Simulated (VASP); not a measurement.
```cif
data_CsI
_chemical_formula_sum 'Cs1 I1'
_space_group_name_H-M_alt 'Pm-3m'
_space_group_IT_number 221
_space_group_name_Hall '-P 4 2 3'
_cell_length_a 4.66878
_cell_length_b 4.66878
_cell_length_c 4.66878
_cell_angle_alpha 90.000
_cell_angle_beta 90.000
_cell_angle_gamma 90.000
loop_
_atom_site_label
_atom_site_type_symbol
_atom_site_symmetry_multiplicity
_atom_site_Wyckoff_symbol
_atom_site_fract_x
_atom_site_fract_y
_atom_site_fract_z
_atom_site_occupancy
Cs1 Cs 1 a 0.00000 0.00000 0.00000 1
I1 I 1 b 0.50000 0.50000 0.50000 1
```

Level of theory: PBE GGA, VASP's PBE PAW potentials (set 64) (plane waves; VASP 6.6.1). Settings: 480 eV cut-off, 6×6×6 Γ-centred mesh, Gaussian smearing of 0.050 eV, potentials Cs_sv I.

Each relaxation starts from this cell; other phases were not tried.

The cell is relaxed at 5 GPa. What happens?

The volume per atom goes from 50.88 to 39.29 Å³ (-22.8 %), and the cell becomes a = b = c = 4.2833 Å, α = β = γ = 90.00°, space group Pm-3m. The gap on the mesh goes from 3.67 to 3.80 eV.

The cell is relaxed at 10 GPa. What happens?

The volume per atom goes from 50.88 to 34.74 Å³ (-31.7 %), and the cell becomes a = b = c = 4.111 Å, α = β = γ = 90.00°, space group Pm-3m. The gap on the mesh goes from 3.67 to 3.39 eV.

Failed runs are left out, and for metals the shear rows, which the mesh's noise covers.

The compound is CsI in the CsCl type structure.
